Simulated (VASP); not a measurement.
VASP runs on KBr (space group Fm-3m) share one base input (PBE GGA, plane waves, VASP's PBE PAW potentials (set 64)) and change the settings named in each case.

POSCAR:
```
KBr
1
    0.0000000000     3.2988230000     3.2988230000
    3.2988230000     0.0000000000     3.2988230000
    3.2988230000     3.2988230000     0.0000000000
K Br
1 1
Direct
  0.0000000000   0.0000000000   0.0000000000
  0.5000000000   0.5000000000   0.5000000000
```

KPOINTS:
```
Automatic mesh
0
Gamma
9 9 9
0 0 0
```

**INCAR**
```
! general
SYSTEM =KBr
PREC   =Accurate
ENCUT  =300   ! plane-wave cut-off (eV)
LREAL  =F
LASPH  =T   ! aspherical one-centre terms

! electronic loop
EDIFF  =1E-6
NELM   =100   ! most electronic steps
ALGO   =Normal
LMAXMIX=4

! smearing
ISMEAR =0   ! Gaussian
SIGMA  =0.01

! functional
GGA    =PE   ! PBE

! ions
ISIF   =2   ! forces and stress, cell fixed

! output
LWAVE  =F
LCHARG =F
```

POTCAR, in this order: K_sv Br (PBE.64 set). Program: vasp_std.

### Question
The input is changed, and against the base run the energy per atom (σ→0) falls by 0.003 eV/atom; the pressure decreases by 0.88 GPa; the band gap rises by 0.01 eV. Name the change that produced these shifts.
A. ENCUT = 150
B. ENCUT = 270
C. ENCUT = 345
D. ENCUT = 210

### Answer
D, ENCUT = 210

At this cut-off the stress carries a Pulay error, which pulls relaxed volumes low.

The structure comes from a computed database's KBr entry; how it stands against other phases isn't given here. The cell was not relaxed at this level, and it may have been scaled.
